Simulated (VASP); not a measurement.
Computed with revPBE GGA, VASP's PBE PAW potentials (set 64) (plane waves; VASP).

A VASP calculation is set up with these files.

INCAR:
```
SIGMA = 0.01   # width (eV)
PREC = Accurate
LWAVE = .FALSE.
SYSTEM = SiS2
EDIFF = 1E-6   # SCF stop (eV)
ISIF = 2   # forces and stress, cell fixed
LCHARG = .FALSE.
LREAL = .FALSE.   # projection in real space or not
ENCUT = 300
LASPH = .TRUE.   # aspherical one-centre terms
ISMEAR = 0   # Gaussian
NELM = 100
GGA = RE   # revPBE
ALGO = Normal   # blocked Davidson
```

POSCAR:
```
SiS2
1.0
 -2.8867640000   4.9310740000   2.7860070000
  5.7735280000  -9.8621480000   5.5720140000
  2.8867640000   4.9310740000  -2.7860070000
Si S
4 8
Cart
 -0.0000000000   0.0000000000   4.1790105000
  2.8867640000  -4.9310740000   6.9650175000
  0.0000000000   0.0000000000   1.3930035000
  2.8867640000  -4.9310740000   4.1790105000
  1.7237445197   3.7944614430   2.7860070000
  4.6105085197  -1.1366125570   5.5720140000
  1.1630194803   1.1366125570  -0.0000000000
  4.0497834803  -3.7944614430   2.7860070000
  1.7237445197   6.0676865570  -0.0000000000
  4.6105085197   1.1366125570   2.7860070000
  1.1630194803  -1.1366125570   2.7860070000
  4.0497834803  -6.0676865570   5.5720140000
```

KPOINTS:
```
Automatic mesh
0
gamma
 7 4 7
0 0 0
```

POTCAR, in this order: Si S (PBE.64 set). Program: vasp_std.

What VASP printed:

### OSZICAR
```
       N       E                     dE             d eps       ncg     rms          rms(c)
DAV:   1     0.286744544776E+03    0.28674E+03   -0.19488E+04  7722   0.883E+02
DAV:   2    -0.359197143409E+02   -0.32266E+03   -0.31307E+03 10168   0.202E+02
DAV:   3    -0.612312316107E+02   -0.25312E+02   -0.25138E+02  9116   0.649E+01
DAV:   4    -0.619816638919E+02   -0.75043E+00   -0.74849E+00 10460   0.122E+01
DAV:   5    -0.619980575979E+02   -0.16394E-01   -0.16386E-01  9110   0.182E+00    0.272E+01
DAV:   6    -0.603086231051E+02    0.16894E+01   -0.29507E+00  9108   0.603E+00    0.164E+01
DAV:   7    -0.601281355753E+02    0.18049E+00   -0.26907E+00  9000   0.587E+00    0.366E+00
DAV:   8    -0.601133323634E+02    0.14803E-01   -0.34825E-01  9087   0.239E+00    0.147E+00
DAV:   9    -0.601143711960E+02   -0.10388E-02   -0.11834E-02  9155   0.481E-01    0.709E-01
DAV:  10    -0.601148609018E+02   -0.48971E-03   -0.64127E-03  9926   0.320E-01    0.215E-01
DAV:  11    -0.601152577170E+02   -0.39682E-03   -0.83483E-04  9068   0.139E-01    0.193E-01
DAV:  12    -0.601152517942E+02    0.59228E-05   -0.51387E-05  9676   0.285E-02    0.833E-02
DAV:  13    -0.601153256774E+02   -0.73883E-04   -0.12343E-04  9101   0.512E-02    0.625E-02
DAV:  14    -0.601153254950E+02    0.18235E-06   -0.39583E-06  8364   0.771E-03
   1 F= -.60115325E+02 E0= -.60115325E+02  d E =-.474866E-18
```

OUTCAR:
```
------------------------ aborting loop because EDIFF is reached ----------------------------------------
  FORCE on cell =-STRESS in cart. coord.  units (eV):
  Direction    XX          YY          ZZ          XY          YZ          ZX
  --------------------------------------------------------------------------------------
  Total        3.4633303      3.7583469      3.0320542      0.0000000      0.0000000      0.0003166
  in kB       17.4895851     18.9793990     15.3116695      0.0000000      0.0000000      0.0015986
  external PRESSURE =      17.2602179 kB  Pullay stress =       0.0000000 kB
  volume of cell :      317.27
      direct lattice vectors                 reciprocal lattice vectors
    -2.886764000  4.931074000  2.786007000     0.000000000  0.101397789  0.179468322
     5.773528000 -9.862148000  5.572014000     0.086602161  0.000000000  0.089734161
     2.886764000  4.931074000 -2.786007000     0.173204322  0.101397789  0.000000000
 POSITION                                       TOTAL-FORCE (eV/Angst)
 -----------------------------------------------------------------------------------
      0.00000      0.00000      4.17901         0.000000     -0.000002     -0.000000
      2.88676     -4.93107      6.96502         0.000000     -0.000002     -0.000000
      0.00000      0.00000      1.39300         0.000000      0.000002      0.000000
      2.88676     -4.93107      4.17901         0.000000      0.000002      0.000000
      1.72374      3.79446      2.78601        -0.105228     -0.088031      0.000003
      4.61051     -1.13661      5.57201        -0.105228     -0.088031      0.000003
      1.16302      1.13661      0.00000         0.105228      0.088031     -0.000003
      4.04978     -3.79446      2.78601         0.105228      0.088031     -0.000003
      1.72374      6.06769      0.00000        -0.105228      0.088031      0.000003
      4.61051      1.13661      2.78601        -0.105228      0.088031      0.000003
      1.16302     -1.13661      2.78601         0.105228     -0.088031     -0.000003
      4.04978     -6.06769      5.57201         0.105228     -0.088031     -0.000003
 -----------------------------------------------------------------------------------
    total drift:                                0.000000     -0.000000      0.000000
  FREE ENERGIE OF THE ION-ELECTRON SYSTEM (eV)
  ---------------------------------------------------
  free  energy   TOTEN  =       -60.1153254950 eV

  energy  without entropy=      -60.1153254950  energy(sigma->0) =      -60.11532550
```
(Selected blocks of OUTCAR.)

**OUTCAR**
```
 val. band max:        1.6050436148   @ k =  -0.2857   0.5000   0.2857

 cond. band min:       4.6207335217   @ k =  -0.4286   0.2500   0.4286


 Fermi energy:         1.6619898640

 k-point     1 :       0.0000    0.0000    0.0000
  band No.  band energies     occupation
      1     -12.8537      2.00000
      2     -11.9855      2.00000
      3     -11.9855      2.00000
      4     -10.8244      2.00000
      5     -10.3127      2.00000
      6     -10.3127      2.00000
      7     -10.2730      2.00000
      8     -10.1678      2.00000
      9      -5.8733      2.00000
     10      -4.5065      2.00000
     11      -4.5065      2.00000
     12      -4.2117      2.00000
     13      -3.0893      2.00000
     14      -2.8710      2.00000
     15      -2.8710      2.00000
     16      -2.1921      2.00000
     17      -2.0850      2.00000
     18      -1.9050      2.00000
     19      -1.9050      2.00000
     20      -1.0963      2.00000
     21      -1.0696      2.00000
     22      -0.3176      2.00000
     23      -0.3176      2.00000
     24      -0.1809      2.00000
     25      -0.0185      2.00000
     26       0.7158      2.00000
     27       0.7158      2.00000
     28       0.7485      2.00000
     29       0.8306      2.00000
     30       0.9494      2.00000
     31       0.9494      2.00000
     32       1.2311      2.00000
     33       5.0580      0.00000
     34       5.0580      0.00000
     35       5.4641      0.00000
     36       5.7225      0.00000
     37       5.7455      0.00000
     38       6.3705      0.00000
     39       6.3705      0.00000

 k-point     2 :       0.1429    0.0000   -0.0000
  band No.  band energies     occupation
      1     -12.7794      2.00000
      2     -12.3507      2.00000
      3     -11.5562      2.00000
      4     -10.9717      2.00000
      5     -10.3383      2.00000
      6     -10.2953      2.00000
      7     -10.2774      2.00000
      8     -10.1830      2.00000
      9      -5.6905      2.00000
...
```

The structure comes from a computed database's SiS2 entry; how it stands against other phases isn't given here. The cell was not relaxed at this level. The run is one of a series of settings (KPOINTS 7×4×7 Γ-centred mesh against the base run), some of them coarse on purpose.
